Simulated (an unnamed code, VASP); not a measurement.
# AlP: VASP beside the unnamed code, part 2 of 2

Wanted: the spread between two codes on one cell, functional and k mesh. The structure shown is the end of the unnamed-code relaxation below.

VASP 6.6.1 and the unnamed code.

So far. Step 3 (VASP: single point, PBEsol, pair 1): The run ends at a pressure of 0.04 GPa, with forces up to 2.0e-4 eV/Å.

### Step 6. VASP: single point, PBEsol, pair 2

Level of this step: PBEsol; plane waves and PAW (P, Al) (VASP).

The same cell, functional, mesh and smearing now go to VASP, with its own data sets.

File INCAR:

```
SYSTEM = AlP
PREC = Accurate
ENCUT = 500
EDIFF = 1E-06
NELM = 120
ISMEAR = -1
SIGMA = 0.02
LREAL = .FALSE.
ALGO = Normal
GGA = PS
NBANDS = 18
LORBIT = 11
LWAVE = .FALSE.
LCHARG = .FALSE.
ISIF = 2
LASPH = .TRUE.
GGA_COMPAT = .FALSE.
EFERMI = MIDGAP
KPAR = 2
```

File POSCAR:

```
AlP
1.0
    3.8293348500      0.0000000000      0.0000000000
   -1.9146674250      3.3163012597      0.0000000000
    0.0000000000      0.0000000000      9.5287177447
P Al
3 3
Direct
    0.0000000000      0.0000000000      0.7508176989
    0.3333333333      0.6666666667      0.0841510323
    0.6666666667      0.3333333333      0.4174843656
    0.0000000000      0.0000000000      0.9991823011
    0.3333333333      0.6666666667      0.3325156344
    0.6666666667      0.3333333333      0.6658489677
```

File KPOINTS:

```
Automatic mesh
0
Gamma
8 8 3
0 0 0
```

The projector-augmented-wave data sets are P and Al (PBE family, release 64).

Command:

```
$ mpirun -np 2 vasp_std
```

Numbers of over 12 decimals in the logs are rounded to 6 here.

Log:

```text
[banner, memory and clock lines left out]
running    2 mpi-ranks, on    1 nodes
[...]
[... a notice as in an earlier step ...]

 LDA part: xc-table for (Slater+PW92), standard interpolation
 POSCAR, INCAR and KPOINTS ok, starting setup
[...]
entering main loop
       N       E                     dE             d eps       ncg     rms          rms(c)
DAV:   1     0.634679236511E+02    0.63468E+02   -0.89777E+03   900   0.104E+03
DAV:   2    -0.289632870665E+02   -0.92431E+02   -0.88767E+02  1176   0.158E+02
DAV:   3    -0.340264900053E+02   -0.50632E+01   -0.50476E+01  1200   0.385E+01
DAV:   4    -0.340872025034E+02   -0.60712E-01   -0.60678E-01  1238   0.501E+00
[...]
DAV:  11    -0.329716424852E+02   -0.97429E-06   -0.22995E-05  1218   0.241E-02    0.251E-02
DAV:  12    -0.329716434376E+02   -0.95242E-06   -0.14388E-05  1104   0.163E-02    0.144E-02
DAV:  13    -0.329716424866E+02    0.95107E-06   -0.13581E-06   642   0.567E-03
   1 F= -.32971642E+02 E0= -.32971642E+02  d E =-.511018E-16
```

OUTCAR, selected parts (step 6):

```text
  Total        1.4932679      1.4932679      0.0289711      0.0000000      0.0000000     -0.0000000
  in kB       19.7713597     19.7713597      0.3835867      0.0000000      0.0000000     -0.0000000
  external PRESSURE =      13.3087687 kB  Pullay stress =       0.0000000 kB

 POSITION                                       TOTAL-FORCE (eV/Angst)
 -----------------------------------------------------------------------------------
      0.00000      0.00000      7.15433         0.000000      0.000000      0.000642
     -0.00000      2.21087      0.80185         0.000000      0.000000      0.000642
      1.91467      1.10543      3.97809         0.000000     -0.000000      0.000642
      0.00000      0.00000      9.52093        -0.000000      0.000000     -0.000642
     -0.00000      2.21087      3.16845        -0.000000      0.000000     -0.000642
      1.91467      1.10543      6.34469        -0.000000      0.000000     -0.000642
 -----------------------------------------------------------------------------------
    total drift:                               -0.000000      0.000000     -0.000301

  FREE ENERGIE OF THE ION-ELECTRON SYSTEM (eV)
  ---------------------------------------------------
  free  energy   TOTEN  =       -32.9716424866 eV

  energy  without entropy=      -32.9716424866  energy(sigma->0) =      -32.97164249

[... 1 part as in an earlier step ...]

[... 2 further parts left out ...]
[key lines of the parts left out:]
E-fermi :   5.3475
```

The run ends at a pressure of 1.33 GPa, with forces up to 6.4e-4 eV/Å.

### Step 7. Side by side

Compared:

```tsv
quantity	unnamed code	VASP	difference
pressure (GPa)	1.29	1.33	-0.04
gap on the k mesh (eV)	1.370	1.367	+0.003
```

A gap on the mesh is an upper bound, since the band edges may lie between its points.

### Step 8. The unnamed code: relaxation, PBEsol

This run makes the geometry at which the two programs are then compared. The cell compared in this pair holds 124.52 Å³, against 121.01 Å³ for the pair before.

The structure compared here is the end of the unnamed-code relaxation.

File input.yaml:

```yaml
crystal:
  lattice:
    - [3.90669515, 0.0, 0.0]
    - [-1.953347575, 3.3832972447, 0.0]
    - [0.0, 0.0, 9.417815022]
  atoms:
    - { symbol: P, position: [0.0, 0.0, 0.75] }
    - { symbol: P, position: [0.3333333, 0.6666667, 0.0833333] }
    - { symbol: P, position: [0.6666667, 0.3333333, 0.4166667] }
    - { symbol: Al, position: [0.0, 0.0, 0.0] }
    - { symbol: Al, position: [0.3333333, 0.6666667, 0.3333333] }
    - { symbol: Al, position: [0.6666667, 0.3333333, 0.6666667] }
kpoints:
  mp_grid: { grid: [8, 8, 3] }
scf:
  occupations: { method: fermi_dirac, width: 0.02 }
hamiltonian:
  xc: pbesol
  pseudopotentials: { kind: paw, paw: { folder: soft_1 }, xc_functional: pbe }
basis:
  ecutwfc: 600
output:
  forces: true
  stress: true
relax:
  f_tol: 0.005
  max_steps: 70
  cell: { stress_tol: 0.02, p_target: 0, fix: [a, b, alpha, beta, gamma] }
```

Command:

```
$ dft run input.yaml --threads 8 --pin off --max-ram 18432MiB --backend cpu --events-out ev --progress --plain --runs-dir out
```

Log:

```text
[...]
Crystal: 6 atoms, lattice volume = 124.480 Å³
Basis set: ecut = 600 eV, 4159 PW (Γ), exchange–correlation on 64×64×160 points (8 copies of the dense FFT grid, shifted against one another)
Bands: 18, of which v1, the nominal top of the filled ones, is band 12 counted from 1 (11 counted from 0)
Symmetry: 18 space group operations
[...]
cell:  # Å, volume = 124.5184 Å³
    - [3.906695, 0, 0]
    - [-1.953348, 3.383297, 0]
    - [0, 0, 9.420713]
  atoms:
    - { symbol: P, position: [-2.8668054524164946e-19, 0, 0.749205] }
    - { symbol: P, position: [0.333333, 0.666667, 0.082538] }
    - { symbol: P, position: [0.666667, 0.333333, 0.415872] }
    - { symbol: Al, position: [2.8668054524164955e-19, 0, 0.000795117] }
    - { symbol: Al, position: [0.333333, 0.666667, 0.334128] }
    - { symbol: Al, position: [0.666667, 0.333333, 0.667462] }
[key lines of the parts left out:]
SCF converged after 4 iterations
Free energy (F): -3797.196384 eV
Fermi energy:    5.558997 eV
P = ⅓ Tr σ = -1.2007 GPa (-12.007 kbar)
```

Together with a second run for the bands (not shown), it took 27 s on 8 threads of Arm Neoverse N1, shared host.

### Step 9. VASP: single point, PBEsol, pair 3

The same cell, functional, mesh and smearing now go to VASP, with its own data sets.

INCAR is that of step 6.

File POSCAR:

```
AlP
1.0
    3.9066951500      0.0000000000      0.0000000000
   -1.9533475750      3.3832972447      0.0000000000
    0.0000000000      0.0000000000      9.4207126829
P Al
3 3
Direct
    0.0000000000      0.0000000000      0.7492048827
    0.3333333333      0.6666666667      0.0825382160
    0.6666666667      0.3333333333      0.4158715494
    0.0000000000      0.0000000000      0.0007951173
    0.3333333333      0.6666666667      0.3341284506
    0.6666666667      0.3333333333      0.6674617840
```

KPOINTS is that of step 6.

Command:

```
$ mpirun -np 2 vasp_std
```

Log:

```text
[... set-up lines as in an earlier step ...]
 entering main loop
       N       E                     dE             d eps       ncg     rms          rms(c)
DAV:   1     0.606222328625E+02    0.60622E+02   -0.90868E+03   900   0.104E+03
DAV:   2    -0.291017010194E+02   -0.89724E+02   -0.86588E+02  1174   0.156E+02
DAV:   3    -0.339986362932E+02   -0.48969E+01   -0.48838E+01  1212   0.381E+01
DAV:   4    -0.340558878101E+02   -0.57252E-01   -0.57224E-01  1238   0.484E+00
[...]
DAV:  10    -0.329738067011E+02   -0.14330E-03   -0.24811E-04  1112   0.934E-02    0.197E-02
DAV:  11    -0.329738058928E+02    0.80837E-06   -0.32332E-05  1240   0.271E-02    0.244E-02
DAV:  12    -0.329738057142E+02    0.17853E-06   -0.69413E-06  1090   0.121E-02
   1 F= -.32973806E+02 E0= -.32973806E+02  d E =-.263201E-16
```

Parts of OUTCAR (step 9):

```text
  Total       -1.3702727     -1.3702727      0.0446677      0.0000000      0.0000000      0.0000000
  in kB      -17.6312921    -17.6312921      0.5747386      0.0000000      0.0000000      0.0000000
  external PRESSURE =     -11.5626152 kB  Pullay stress =       0.0000000 kB

 POSITION                                       TOTAL-FORCE (eV/Angst)
 -----------------------------------------------------------------------------------
      0.00000      0.00000      7.05804         0.000000      0.000000     -0.000107
     -0.00000      2.25553      0.77757         0.000000      0.000000     -0.000107
      1.95335      1.12777      3.91781         0.000000      0.000000     -0.000107
      0.00000      0.00000      0.00749        -0.000000     -0.000000      0.000107
     -0.00000      2.25553      3.14773        -0.000000     -0.000000      0.000107
      1.95335      1.12777      6.28797         0.000000     -0.000000      0.000107
 -----------------------------------------------------------------------------------
    total drift:                               -0.000000      0.000000     -0.000039

  FREE ENERGIE OF THE ION-ELECTRON SYSTEM (eV)
  ---------------------------------------------------
  free  energy   TOTEN  =       -32.9738057142 eV

  energy  without entropy=      -32.9738057142  energy(sigma->0) =      -32.97380571

[... 1 part as in an earlier step ...]

[... 2 further parts left out ...]
[key lines of the parts left out:]
E-fermi :   5.1326
```

The run ends at a pressure of -1.16 GPa, with forces up to 1.1e-4 eV/Å.

### Step 10. Side by side

Both answers:

```tsv
quantity	unnamed code	VASP	difference
pressure (GPa)	-1.20	-1.16	-0.04
gap on the k mesh (eV)	1.389	1.386	+0.002
```

A gap on the mesh is an upper bound, since the band edges may lie between its points.

### Step 11. What came out

```
difference in gap on the k mesh (single point, PBEsol, pair 1) : 0.0023 eV
difference in gap on the k mesh (single point, PBEsol, pair 2) : 0.0027 eV
difference in gap on the k mesh (single point, PBEsol, pair 3) : 0.0025 eV
```

What this shows: The difference in gap on the k mesh is 0.0027 eV (single point, PBEsol, pair 2), within the 0.08 eV picked in this series as the mark of a large difference. 4 further pairs of this series are not shown here. How closely two codes agree says nothing of how well the functional describes the real material.

[Lines on the potential files, build, host, timing and source positions are cut from VASP's logs without a mark.]

[Logs are printed without paths, hosts, clocks, repeated set-up lines and the standing remarks that a program may print on its own settings, such as how far it seeks lower states.]

[Hosts, paths, dates, database ids (printed as entryN), source tags and the programs' standing remarks are cut or masked in the printed files.]

[VASP runs that did not converge can be left out without a line of their own.]
